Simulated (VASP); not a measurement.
# Ti2Nb (I4/mmm) in VASP: relaxation of cell and atoms with LDA

Aim: the relaxation of cell and atoms of Ti2Nb with LDA.

Everything below comes from runs of VASP 6.6.1. Logs are shortened: lines on timing, memory, paths and dates and some standing lists are left out, and cuts for length are marked.

## (1) The cell of the first run

The structure is tetragonal, space group I4/mmm (No. 139). The conventional cell has a = 3.365 Å, b = 3.365 Å, c = 8.587 Å, α = 90.00°, β = 90.00°, γ = 90.00°. Nb (site symmetry 4/mmm) has 10 Ti at 2.76 to 2.90 Å and 4 Nb at 3.37 Å within 3.6 Å. Within 3.6 Å of Ti (site symmetry 4mm) lie 5 Nb at 2.76 to 2.90 Å and 9 Ti at 2.80 to 3.37 Å.

## (2) Relaxation of cell and atoms, LDA

INCAR

```
PREC     = Accurate       # precision mode
ENCUT    = 600            # plane-wave cutoff, eV
EDIFF    = 1E-6           # SCF threshold, eV
ISMEAR   = 0              # smearing method
SIGMA    = 0.1            # smearing width, eV
LREAL    = F              # projectors in reciprocal space
LASPH    = T              # aspherical terms in the spheres
NELM     = 80             # most SCF steps
ALGO     = Fast           # electronic algorithm
ISIF     = 3              # what is computed and relaxed
LWAVE    = F              # write WAVECAR
LCHARG   = F              # write CHGCAR
IBRION   = 2              # ionic algorithm
NSW      = 100            # ionic steps
EDIFFG   = -0.005         # ionic threshold
```

KPOINTS

```
Automatic mesh
0
Gamma
  10 10 10
```

POSCAR

```
Ti2Nb
1.0
    3.3651055564      0.0000000000     -0.0000017062
    0.0000000000      3.3651055564     -0.0000017062
    1.6825549551      1.6825549551      4.2933321998
Nb Ti
1 2
Direct
    0.0000000000      0.0000000000      0.0000000000
    0.6628023014      0.6628023014      0.6743953971
    0.3371976986      0.3371976986      0.3256046029
```

Potentials or basis: VASP PAW LDA potentials, release 64 (Nb_sv, Ti_sv).

Command:

```bash
> cat potpaw_LDA.64/Nb_sv/POTCAR potpaw_LDA.64/Ti_sv/POTCAR > POTCAR
> mpirun -np 1 vasp_std > vasp.out
```

OUTCAR:

```text
PREC = Accurate
   ENCUT = 600
   EDIFF = 1E-6
   ISMEAR = 0
   LREAL = F
   LASPH = T
   NELM = 80
   ISIF = 3
   IBRION = 2
   NSW = 100
   EDIFFG = -0.005

 ion  position               nearest neighbor table
   1  0.000  0.000  0.000-   2 2.76   3 2.76   2 2.76   3 2.76   3 2.76   2 2.76   3 2.76   2 2.76
                             3 2.90   2 2.90
   2  0.663  0.663  0.674-   1 2.76   1 2.76   1 2.76   1 2.76   3 2.80   3 2.81   3 2.81   3 2.81
                             3 2.81   1 2.90
   3  0.337  0.337  0.326-   1 2.76   1 2.76   1 2.76   1 2.76   2 2.80   2 2.81   2 2.81   2 2.81
                             2 2.81   1 2.90

  LATTYP: Found a body centered tetragonal cell.
 ALAT       =     3.3651055564
 C/A-ratio  =     2.5516785932

  Lattice vectors:

 A1 = (   1.6825506013,  -1.6825549551,  -4.2933339060)
 A2 = (  -1.6825549551,   1.6825506013,  -4.2933339060)
 A3 = (   1.6825549551,   1.6825549551,   4.2933321998)

Analysis of symmetry for initial positions (statically):
=====================================================================
 Subroutine PRICEL returns:
 Original cell was already a primitive cell.

 Routine SETGRP: Setting up the symmetry group for a
 body centered tetragonal supercell.

 Subroutine GETGRP returns: Found 16 space group operations
 (whereof 16 operations were pure point group operations)
 out of a pool of 16 trial point group operations.

The static configuration has the point symmetry D_4h.

Analysis of symmetry for dynamics (positions and initial velocities):
=====================================================================
 Subroutine PRICEL returns:
 Original cell was already a primitive cell.

 Routine SETGRP: Setting up the symmetry group for a
 body centered tetragonal supercell.

 Subroutine GETGRP returns: Found 16 space group operations
 (whereof 16 operations were pure point group operations)
 out of a pool of 16 trial point group operations.

The dynamic configuration has the point symmetry D_4h.

 Subroutine INISYM returns: Found 16 space group operations
 (whereof 16 operations are pure point group operations),
 and found     1 'primitive' translations

----------------------------------------------------------------------------------------

                                     Primitive cell

  volume of cell :      48.6174

  direct lattice vectors                    reciprocal lattice vectors
     3.365105556  0.000000000 -0.000001706     0.297167439 -0.000000059 -0.116459762
     0.000000000  3.365105556 -0.000001706    -0.000000059  0.297167439 -0.116459762
     1.682554955  1.682554955  4.293332200     0.000000118  0.000000118  0.232919224

  length of vectors
     3.365105556  3.365105556  4.908633591     0.319172936  0.319172936  0.232919224

  position of ions in fractional coordinates (direct lattice)
     0.000000000  0.000000000  0.000000000
     0.662802301  0.662802301  0.674395397
     0.337197699  0.337197699  0.325604603

  ion indices of the primitive-cell ions
   primitive index   ion index
                 1           1
                 2           2
                 3           3

----------------------------------------------------------------------------------------

 KPOINTS: Automatic mesh

Automatic generation of k-mesh.
 Grid dimensions read from file:
 generate k-points for:   10   10   10

 Generating k-lattice:

  Cartesian coordinates                     Fractional coordinates (reciprocal lattice)
     0.029716744 -0.000000006 -0.011645976     0.100000000  0.000000000  0.000000000
    -0.000000006  0.029716744 -0.011645976     0.000000000  0.100000000  0.000000000
     0.000000012  0.000000012  0.023291922    -0.000000000 -0.000000000  0.100000000

  Length of vectors
     0.031917294  0.031917294  0.023291922

  Shift w.r.t. Gamma in fractional coordinates (k-lattice)
     0.000000000  0.000000000  0.000000000

 Subroutine IBZKPT returns following result:
 ===========================================

 Found    102 irreducible k-points:

 Following reciprocal coordinates:
            Coordinates               Weight
  0.000000  0.000000  0.000000      1.000000
  0.100000  0.000000  0.000000      8.000000
  0.200000  0.000000  0.000000      8.000000
  0.300000  0.000000  0.000000      8.000000
  0.400000  0.000000  0.000000      8.000000
  0.500000  0.000000 -0.000000      4.000000
[... 16 lines left out ...]
  0.300000  0.300000  0.000000      8.000000
  0.400000  0.300000  0.000000     16.000000
 [... further k-points ...]
   k-points           NKPTS =    102   k-points in BZ     NKDIM =    102   number of bands    NBANDS=     22
   number of dos      NEDOS =    301   number of ions     NIONS =      3
   total plane-waves  NPLWV =  31360
   dimension x,y,z NGX =    28 NGY =   28 NGZ =   40
   dimension x,y,z NGXF=    56 NGYF=   56 NGZF=   80
   ions per type =               1   2
   NGX,Y,Z   is equivalent  to a cutoff of  13.83, 13.83, 13.55 a.u.
   NGXF,Y,Z  is equivalent  to a cutoff of  27.67, 27.67, 27.09 a.u.
 SYSTEM =  unknown system
   PREC   = accura    normal or accurate (medium, high low for compatibility)
   ISTART =      0    job   : 0-new  1-cont  2-samecut
   ICHARG =      2    charge: 1-file 2-atom 10-const
   ISPIN  =      1    spin polarized calculation?
   LNONCOLLINEAR =      F non collinear calculations
   LSORBIT =      F    spin-orbit coupling
   LASPH  =      T    aspherical Exc in radial PAW
   ENCUT  =  600.0 eV  44.10 Ry    6.64 a.u.   6.72  6.72  9.80*2*pi/ulx,y,z
   NELM   =     80;   NELMIN=  2; NELMDL= -5     # of ELM steps
   EDIFF  = 0.1E-05   stopping-criterion for ELM
   LREAL  =      F    real-space projection
   EDIFFG = -.5E-02   stopping-criterion for IOM
   NSW    =    100    number of steps for IOM
   IBRION =      2    ionic relax: 0-MD 1-quasi-New 2-CG
   NFREE  =      1    steps in history (QN), initial steepest desc. (CG)
   ISIF   =      3    stress and relaxation
   ISYM   =      2    0-nonsym 1-usesym 2-fastsym
   POTIM  = 0.5000    time-step for ionic-motion
   TEBEG  =    0.0;   TEEND  =   0.0 temperature during run
   PSTRESS=    0.0 pullay stress
   NELECT =      37.0000    total number of electrons
   NUPDOWN=      -1.0000    fix difference up-down
   EMIN   =  10.00;   EMAX   =-10.00  energy-range for DOS
   EFERMI =   0.00;   METHOD = LEGACY
   ISMEAR =     0;   SIGMA  =   0.10  broadening in eV -4-tet -1-fermi 0-gaus
   EFERMI_NEDOS =   21; number of points for ismear=-14 and -15
   IALGO  =     68    algorithm
   IMIX   =      4    mixing-type and parameters
     AMIX     =   0.40;   BMIX     =  1.00
     AMIX_MAG =   1.60;   BMIX_MAG =  1.00
  volume/ion in A,a.u.               =      16.21       109.36
  Fermi-wavevector in a.u.,A,eV,Ry     =   1.494668  2.824513 30.395855  2.234032
  Thomas-Fermi vector in A             =   2.606911
   LORBIT       =      0    0 simple, 1 ext, 2 COOP (PROOUT), +10 PAW based schemes
   GGA     = CA    functional components
   LHFCALC =     F    Hartree Fock is set to
   AEXX    =    0.0000 exact exchange contribution
   IVDW    =     0    specifies the selected vdW correction
   LEPSILON=     F    determine dielectric tensor
   LRPA    =     F    only Hartree local field effects (RPA)
 conjugate gradient relaxation of ions
 non-spin polarized calculation
 RMM-DIIS sequential band-by-band and
 Gauss-broadening in eV      SIGMA  =   0.10
  energy-cutoff  :      600.00
  volume of cell :       48.62
 maximum number of plane-waves:      1654
   NGX = 13   NGY = 13   NGZ = 19

--------------------------------------- Ionic step        1  -------------------------------------------

 number of electron      37.0000003 magnetization

 Free energy of the ion-electron system (eV)
  ---------------------------------------------------
  ext. energy  EPLUGINS =         0.00000000
  ---------------------------------------------------
  free energy    TOTEN  =       -28.23714280 eV

  energy without entropy =      -28.21232216  energy(sigma->0) =      -28.22473248

------------------------ aborting loop EDIFF was not reached (unconverged)  ----------------------------

  FORCE on cell =-STRESS in cart. coord.  units (eV):
  Direction    XX          YY          ZZ          XY          YZ          ZX
  --------------------------------------------------------------------------------------
  -------------------------------------------------------------------------------------
  Total        0.0213903      0.0213903     -0.1164627     -0.0000000     -0.0000001     -0.0000001
  in kB        0.7049130      0.7049130     -3.8380051     -0.0000000     -0.0000023     -0.0000023
  external PRESSURE =      -0.8093930 kB  Pullay stress =       0.0000000 kB

 VOLUME and BASIS-vectors are now :
 -----------------------------------------------------------------------------
  energy-cutoff  :      600.00
  volume of cell :       48.62
      direct lattice vectors                 reciprocal lattice vectors
     3.365105556  0.000000000 -0.000001706     0.297167439 -0.000000059 -0.116459762
     0.000000000  3.365105556 -0.000001706    -0.000000059  0.297167439 -0.116459762
     1.682554955  1.682554955  4.293332200     0.000000118  0.000000118  0.232919224
[... 50 lines left out ...]
  energy  without entropy=      -28.2128781595  energy(sigma->0) =      -28.22512238

--------------------------------------- Ionic step        3  -------------------------------------------

 number of electron      37.0000003 magnetization

 E-fermi :  10.0018     XC(G=0): -12.5106

 val. band max:        9.9964439981   @ k =  -0.2000  -0.2000   0.1000
 cond. band min:      10.0031050502   @ k =  -0.3000   0.5000   0.1000
 fundamental gap:      0.0066610522
 Fermi energy:        10.0017554297

 k-point     1 :       0.0000    0.0000    0.0000
  band No.  band energies     occupation
      1     -45.7230      2.00000
      2     -45.5435      2.00000
      3     -43.7198      2.00000
      4     -22.5764      2.00000
      5     -22.3695      2.00000
      6     -22.3695      2.00000
[... 574 lines left out ...]
      6     -22.4741      2.00000
[... 14 lines left out ...]
     21      10.4317      0.00000
     22      11.9264      0.00000

 [... further k-points ...]
[... 5 lines left out ...]
  --------------------------------------------------------------------------------------
  -------------------------------------------------------------------------------------
  Total        0.0939122      0.0939122      0.0115329      0.0000000     -0.0000000     -0.0000000
  in kB        3.0987402      3.0987402      0.3805408      0.0000000     -0.0000014     -0.0000014
  external PRESSURE =       2.1926737 kB  Pullay stress =       0.0000000 kB
[... 207 lines left out ...]
  energy  without entropy=      -28.2135734223  energy(sigma->0) =      -28.22557264

--------------------------------------- Ionic step        9  -------------------------------------------

 number of electron      37.0000003 magnetization

 Free energy of the ion-electron system (eV)
  ---------------------------------------------------
  ext. energy  EPLUGINS =         0.00000000
  ---------------------------------------------------
  free energy    TOTEN  =       -28.23761923 eV

  energy without entropy =      -28.21375902  energy(sigma->0) =      -28.22568912

 E-fermi :   9.9862     XC(G=0): -12.5030

 val. band max:        9.9832784716   @ k =   0.3000   0.3000   0.0000
 cond. band min:       9.9885481037   @ k =   0.3000   0.3000   0.0000
 fundamental gap:      0.0052696321
 Fermi energy:         9.9862148235

 k-point     1 :       0.0000    0.0000    0.0000
  band No.  band energies     occupation
      1     -45.7442      2.00000
      2     -45.5642      2.00000
      3     -43.7441      2.00000
      4     -22.5968      2.00000
      5     -22.3922      2.00000
      6     -22.3922      2.00000
[... 574 lines left out ...]
      6     -22.4941      2.00000
[... 14 lines left out ...]
     21      10.4219      0.00000
     22      11.8999      0.00000

 [... further k-points ...]
[... 5 lines left out ...]
  --------------------------------------------------------------------------------------
  -------------------------------------------------------------------------------------
  Total       -0.0112424     -0.0112424     -0.0134625     -0.0000000     -0.0000000     -0.0000000
  in kB       -0.3704044     -0.3704044     -0.4435529     -0.0000000     -0.0000000     -0.0000000
  external PRESSURE =      -0.3947873 kB  Pullay stress =       0.0000000 kB
[... 18 lines left out ...]
  FREE ENERGIE OF THE ION-ELECTRON SYSTEM (eV)
  ---------------------------------------------------
  free  energy   TOTEN  =       -28.2376192250 eV

  energy  without entropy=      -28.2137590172  energy(sigma->0) =      -28.22568912

 reached required accuracy - stopping structural energy minimisation
```

Run time: 22 min. Hardware: 1 thread of Intel Xeon Platinum 8488C (Sapphire Rapids), shared host; peak memory 0.27 GiB.

What came out:

```
Free energy                           : -28.2376 eV
Relaxed volume                        : 16.21 Å³/atom
Relaxed cell                          : a = 3.374 Å, b = 3.374 Å, c = 4.894 Å, α = 69.84°, β = 69.84°, γ = 90.00°
Space group after relaxing (to 0.1 Å) : I4/mmm (No. 139)
Energy gained by relaxing             : 0.2 meV/atom
Ionic steps                           : 9
Pressure after relaxing               : 0.0 GPa
Largest force after relaxing          : 0.004 eV/Å
Band gap on the k mesh                : zero (an odd number of electrons rules out a gap without spin polarisation)
```

Forces in eV/Å, atoms in the order of the input:
```
Nb   0.000  0.000  0.000
Ti   0.000  0.000 -0.004
Ti   0.000  0.000  0.004
```

Step by step:
```
step  energy change (eV)  largest force (eV/Å)  pressure (GPa)  volume (Å³)
   1              0.0000                0.0045           -0.08        48.62
   2             -0.0002                0.0170            0.19        48.56
   3             -0.0002                0.0172            0.22        48.56
   4             -0.0003                0.0142            0.14        48.58
   5             -0.0004                0.0200            0.02        48.62
   6             -0.0004                0.0219           -0.02        48.64
   7             -0.0004                0.0232           -0.03        48.64
   8             -0.0004                0.0176           -0.03        48.64
   9             -0.0005                0.0036           -0.04        48.63
```

Final structure:
```
Nb Ti
1.0
     3.37352    0.00000    0.00000
     0.00000    3.37352    0.00000
     1.68676    1.68676    4.27292
Nb Ti
1 2
Direct
  0.00000 0.00000 0.00000
  0.66310 0.66310 0.67380
  0.33690 0.33690 0.32620
```

Levels at points of the mesh, in eV from the Fermi level:
| k point | band 16 | band 17 | band 18 | band 19 | band 20 | band 21 |
| --- | --- | --- | --- | --- | --- | --- |
| (0.00, 0.00, 0.00) | -1.30 | -0.86 | -0.26 | 1.17 | 1.17 | 1.40 |
| (0.50, 0.00, 0.00) | -1.57 | -0.99 | -0.37 | -0.30 | 0.31 | 2.11 |
| (0.50, 0.50, 0.00) | -1.24 | -0.70 | -0.60 | -0.28 | 0.40 | 1.09 |
| (0.00, 0.00, 0.50) | -2.81 | 0.37 | 0.37 | 0.54 | 0.54 | 0.70 |
